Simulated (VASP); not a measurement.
Calculation: PBEsol GGA, VASP's PBE PAW potentials (set 64) (plane waves; VASP).

Input for VASP

### POSCAR
```
TlBi
1
    4.8436019839     0.0000000000    -0.0000000000
   -2.4218009920     4.1946822714     0.0000000000
    0.0000000000    -0.0000000000     7.9078072062
Tl Bi
2 2
Direct
  0.3333330000   0.6666670000   0.9990899876
  0.6666670000   0.3333330000   0.4990899876
  0.3333330000   0.6666670000   0.3759100124
  0.6666670000   0.3333330000   0.8759100124
```

INCAR:
```
ALGO  =  Normal
EDIFF  =  1E-7
ENCUT  =  400
GGA  =  PS
ICHARG  =  11
ISMEAR  =  0
LASPH  =  .TRUE.
LCHARG  =  .FALSE.
LMAXMIX  =  4
LORBIT  =  11
LREAL  =  .FALSE.
LWAVE  =  .FALSE.
NELM  =  100
PREC  =  Accurate
SIGMA  =  0.05
SYSTEM  =  TlBi
```

File KPOINTS:
```
k-points along high-symmetry lines
10
Line-mode
Reciprocal
  0.000000   0.000000   0.000000 ! GAMMA
  0.500000  -0.000000   0.000000 ! M

  0.500000  -0.000000   0.000000 ! M
  0.333333   0.333333   0.000000 ! K

  0.333333   0.333333   0.000000 ! K
  0.000000   0.000000   0.000000 ! GAMMA

  0.000000   0.000000   0.000000 ! GAMMA
  0.000000   0.000000   0.500000 ! A

  0.000000   0.000000   0.500000 ! A
  0.500000  -0.000000   0.500000 ! L

  0.500000  -0.000000   0.500000 ! L
  0.333333   0.333333   0.500000 ! H

  0.333333   0.333333   0.500000 ! H
  0.000000   0.000000   0.500000 ! A

  0.500000  -0.000000   0.500000 ! L
  0.500000  -0.000000   0.000000 ! M

  0.333333   0.333333   0.500000 ! H
  0.333333   0.333333   0.000000 ! K
```

POTCAR, in this order: Tl_d Bi_d (PBE.64 set). Program: vasp_std. Read from the step before: CHGCAR.

What VASP printed:

**OSZICAR**
```
       N       E                     dE             d eps       ncg     rms          rms(c)
DAV:   1     0.475841796160E+03    0.47584E+03   -0.25860E+04  6012   0.147E+03
DAV:   2     0.287532612122E+02   -0.44709E+03   -0.44151E+03  6201   0.418E+02
DAV:   3    -0.106232835181E+02   -0.39377E+02   -0.38890E+02  7148   0.143E+02
DAV:   4    -0.119088253983E+02   -0.12855E+01   -0.12832E+01  6521   0.269E+01
DAV:   5    -0.119655052544E+02   -0.56680E-01   -0.56674E-01  8501   0.539E+00
DAV:   6    -0.119667177567E+02   -0.12125E-02   -0.12125E-02  7646   0.705E-01
DAV:   7    -0.119667400628E+02   -0.22306E-04   -0.22306E-04  8660   0.897E-02
DAV:   8    -0.119667404873E+02   -0.42454E-06   -0.42435E-06  7582   0.127E-02
DAV:   9    -0.119667404939E+02   -0.65529E-08   -0.64663E-08  5048   0.186E-03
   1 F= -.11966740E+02 E0= -.11965754E+02  d E =-.197210E-02
```

OUTCAR:
```
 val. band max:        4.0632975046   @ k =   0.1111   0.0000   0.0000

 cond. band min:       4.0935380532   @ k =   0.0000   0.0000   0.3889



 k-point     1 :       0.0000    0.0000    0.0000
  band No.  band energies     occupation
      1     -18.4437      2.00000
      2     -18.4437      2.00000
      3     -18.4434      2.00000
      4     -18.4433      2.00000
      5     -18.4427      2.00000
      6     -18.4411      2.00000
      7     -18.4201      2.00000
      8     -18.4201      2.00000
      9     -18.4166      2.00000
     10     -18.4166      2.00000
     11      -7.9959      2.00000
     12      -7.6850      2.00000
     13      -7.5064      2.00000
     14      -7.5064      2.00000
     15      -7.5010      2.00000
     16      -7.4817      2.00000
     17      -7.4817      2.00000
     18      -7.3876      2.00000
     19      -7.3876      2.00000
     20      -7.3761      2.00000
     21      -7.3761      2.00000
     22      -6.2145      2.00000
     23      -2.1635      2.00000
     24       0.7776      2.00000
     25       3.1938      2.00000
     26       3.2354      2.00000
     27       3.2355      2.00000
     28       4.2350      0.00000
     29       4.2843      0.00000
     30       4.2844      0.00000
     31       6.9493      0.00000
     32       6.9493      0.00000
     33       7.2175      0.00000

 k-point     2 :       0.0556    0.0000    0.0000
  band No.  band energies     occupation
      1     -18.4438      2.00000
      2     -18.4436      2.00000
      3     -18.4435      2.00000
      4     -18.4433      2.00000
      5     -18.4425      2.00000
      6     -18.4411      2.00000
      7     -18.4201      2.00000
      8     -18.4201      2.00000
      9     -18.4167      2.00000
     10     -18.4166      2.00000
     11      -7.9972      2.00000
     12      -7.7202      2.00000
     13      -7.5053      2.00000
     14      -7.5015      2.00000
     15      -7.4803      2.00000
     16      -7.4801      2.00000
...
```

The density is held fixed in this step, so its total energy and stress have no physical meaning. Unless said otherwise, spin-orbit coupling is left out, though it shifts the bands of the heavy elements here.

This is a metal at this level: 27 bands are filled at Γ but 28 at M. The "val. band max" and "cond. band min" that VASP prints are only the levels on the path just below and above the Fermi level, so their difference is no band gap.

The structure was generated: TlBi was put into the wurtzite type (P6_3mc), which need not be its known phase. It was relaxed first.
